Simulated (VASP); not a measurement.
Calculation: PBEsol GGA, VASP's PBE PAW potentials (set 64) (plane waves; VASP).

VASP input:

File KPOINTS:
```
K-points
0
gamma
 8 8 8
```

### INCAR
```
! general
SYSTEM   =  MgSe
PREC     =  Accurate
ENCUT    =  500
LREAL    =  .False.
LASPH    =  .True.

! electronic loop
EDIFF    =  1E-6
NELM     =  100
ALGO     =  Normal
LMAXMIX  =  4

! smearing
ISMEAR   =  0
SIGMA    =  0.05

! functional
GGA      =  PS

! ions
IBRION   =  2
NSW      =  40
ISIF     =  3
EDIFFG   =  -0.02

! output
LWAVE    =  .False.
LCHARG   =  .False.
```

### POSCAR
```
MgSe
1
   -0.0000000000     2.7238224524     2.7238224524
    2.7238224524    -0.0000000000     2.7238224524
    2.7238224524     2.7238224524    -0.0000000000
Mg Se
1 1
Direct
  0.0000000000   0.0000000000   0.0000000000
  0.5000000000   0.5000000000   0.5000000000
```

POTCAR, in this order: Mg Se (PBE.64 set). Program: vasp_std.

The resulting files:

File OUTCAR:
```
 ion  position               nearest neighbor table
   1  0.000  0.000  0.000-   2 2.72   2 2.72   2 2.72   2 2.72   2 2.72   2 2.72
   2  0.500  0.500  0.500-   1 2.72   1 2.72   1 2.72   1 2.72   1 2.72   1 2.72
  LATTYP: Found a face centered cubic cell.
 ALAT       =     5.4476449048
 Subroutine PRICEL returns:
 Original cell was already a primitive cell.
 Subroutine GETGRP returns: Found 48 space group operations
The static configuration has the point symmetry O_h .
The dynamic configuration has the point symmetry O_h .
 Subroutine INISYM returns: Found 48 space group operations
 Subroutine IBZKPT returns following result:
 Found     29 irreducible k-points:

 Following reciprocal coordinates:
            Coordinates               Weight
  0.000000  0.000000  0.000000      1.000000
  0.125000  0.000000  0.000000      8.000000
  0.250000  0.000000  0.000000      8.000000
  0.375000  0.000000  0.000000      8.000000
  0.500000  0.000000  0.000000      4.000000
  0.125000  0.125000  0.000000      6.000000
  0.250000  0.125000  0.000000     24.000000
  0.375000  0.125000  0.000000     24.000000
  0.500000  0.125000  0.000000     24.000000
 -0.375000  0.125000  0.000000     24.000000
 -0.250000  0.125000  0.000000     24.000000
 -0.125000  0.125000  0.000000     12.000000
  0.250000  0.250000  0.000000      6.000000
  0.375000  0.250000  0.000000     24.000000
  0.500000  0.250000  0.000000     24.000000
 -0.375000  0.250000  0.000000     24.000000
 -0.250000  0.250000  0.000000     12.000000
  0.375000  0.375000  0.000000      6.000000
  0.500000  0.375000  0.000000     24.000000
 -0.375000  0.375000  0.000000     12.000000
  0.500000  0.500000  0.000000      3.000000
  0.375000  0.250000  0.125000     24.000000
  0.500000  0.250000  0.125000     48.000000
 -0.375000  0.250000  0.125000     24.000000
  0.500000  0.375000  0.125000     24.000000
 -0.375000  0.375000  0.125000     48.000000
 -0.250000  0.375000  0.125000     24.000000
 -0.375000  0.500000  0.125000     12.000000
 -0.250000  0.500000  0.250000      6.000000
   k-points           NKPTS =     29   k-points in BZ     NKDIM =     29   number of bands    NBANDS=      8
   number of dos      NEDOS =    301   number of ions     NIONS =      2
   total plane-waves  NPLWV =  21952
   dimension x,y,z NGX =    28 NGY =   28 NGZ =   28
   dimension x,y,z NGXF=    56 NGYF=   56 NGZF=   56
   ions per type =               1   1
   PREC   = accura    normal or accurate (medium, high low for compatibility)
   ISTART =      0    job   : 0-new  1-cont  2-samecut
   ICHARG =      2    charge: 1-file 2-atom 10-const
   ISPIN  =      1    spin polarized calculation?
   LNONCOLLINEAR =      F non collinear calculations
   LSORBIT =      F    spin-orbit coupling
   INIWAV =      1    electr: 0-lowe 1-rand  2-diag
   ENCUT  =  500.0 eV  36.75 Ry    6.06 a.u.   7.02  7.02  7.02*2*pi/ulx,y,z
   NELM   =    100;   NELMIN=  2; NELMDL= -5     # of ELM steps
   EDIFF  = 0.1E-05   stopping-criterion for ELM
   LREAL  =      F    real-space projection
   NLSPLINE    = F    spline interpolate recip. space projectors
   LMAXMIX     =    4 max onsite mixed and CHGCAR
   VOSKOWN=      0    Vosko Wilk Nusair interpolation
   EDIFFG = -.2E-01   stopping-criterion for IOM
   NSW    =     40    number of steps for IOM
   NBLOCK =      1;   KBLOCK =     40    inner block; outer block
   IBRION =      2    ionic relax: 0-MD 1-quasi-New 2-CG
   NFREE  =      1    steps in history (QN), initial steepest desc. (CG)
   ISIF   =      3    stress and relaxation
   ISYM   =      2    0-nonsym 1-usesym 2-fastsym
   TEIN   =    0.0    initial temperature
   TEBEG  =    0.0;   TEEND  =   0.0 temperature during run
   SMASS  =  -3.00    Nose mass-parameter (am)
...
```

### OSZICAR
```
       N       E                     dE             d eps       ncg     rms          rms(c)
DAV:   1     0.234644755872E+02    0.23464E+02   -0.36135E+03   464   0.780E+02
DAV:   2    -0.737420945954E+01   -0.30839E+02   -0.29162E+02   632   0.101E+02
DAV:   3    -0.840228061460E+01   -0.10281E+01   -0.10281E+01   544   0.252E+01
DAV:   4    -0.840587329211E+01   -0.35927E-02   -0.35927E-02   752   0.164E+00
DAV:   5    -0.840587733120E+01   -0.40391E-05   -0.40391E-05   576   0.370E-02    0.292E+00
DAV:   6    -0.815425573608E+01    0.25162E+00   -0.51612E-01   496   0.332E+00    0.184E+00
DAV:   7    -0.810827025317E+01    0.45985E-01   -0.21108E-01   592   0.223E+00    0.878E-01
DAV:   8    -0.810597096327E+01    0.22993E-02   -0.71958E-03   568   0.591E-01    0.192E-01
DAV:   9    -0.810593634800E+01    0.34615E-04   -0.11399E-04   600   0.782E-02    0.118E-01
DAV:  10    -0.810593365830E+01    0.26897E-05   -0.10228E-04   552   0.515E-02    0.211E-02
DAV:  11    -0.810593206687E+01    0.15914E-05   -0.69318E-06   536   0.145E-02    0.618E-03
DAV:  12    -0.810593212345E+01   -0.56588E-07   -0.34625E-07   272   0.391E-03
   1 F= -.81059321E+01 E0= -.81059321E+01  d E =-.810593E+01
```

OUTCAR:
```
------------------------ aborting loop because EDIFF is reached ----------------------------------------
  FORCE on cell =-STRESS in cart. coord.  units (eV):
  Direction    XX          YY          ZZ          XY          YZ          ZX
  --------------------------------------------------------------------------------------
  Total        0.0053374      0.0053374      0.0053374      0.0000000     -0.0000000     -0.0000000
  in kB        0.2115779      0.2115779      0.2115779      0.0000000     -0.0000000     -0.0000000
  external PRESSURE =       0.2115779 kB  Pullay stress =       0.0000000 kB
  volume of cell :       40.42
      direct lattice vectors                 reciprocal lattice vectors
     0.000000000  2.723822452  2.723822452    -0.183565562  0.183565562  0.183565562
     2.723822452  0.000000000  2.723822452     0.183565562 -0.183565562  0.183565562
     2.723822452  2.723822452  0.000000000     0.183565562  0.183565562 -0.183565562
 POSITION                                       TOTAL-FORCE (eV/Angst)
 -----------------------------------------------------------------------------------
      0.00000      0.00000      0.00000        -0.000000     -0.000000     -0.000000
      2.72382      2.72382      2.72382         0.000000      0.000000      0.000000
 -----------------------------------------------------------------------------------
    total drift:                                0.000000      0.000000      0.000000
  FREE ENERGIE OF THE ION-ELECTRON SYSTEM (eV)
  ---------------------------------------------------
  free  energy   TOTEN  =        -8.1059321235 eV

  energy  without entropy=       -8.1059321235  energy(sigma->0) =       -8.10593212

 reached required accuracy - stopping structural energy minimisation
```
(Selected blocks of OUTCAR.)

The compound is MgSe in the rock salt structure. It was relaxed first.
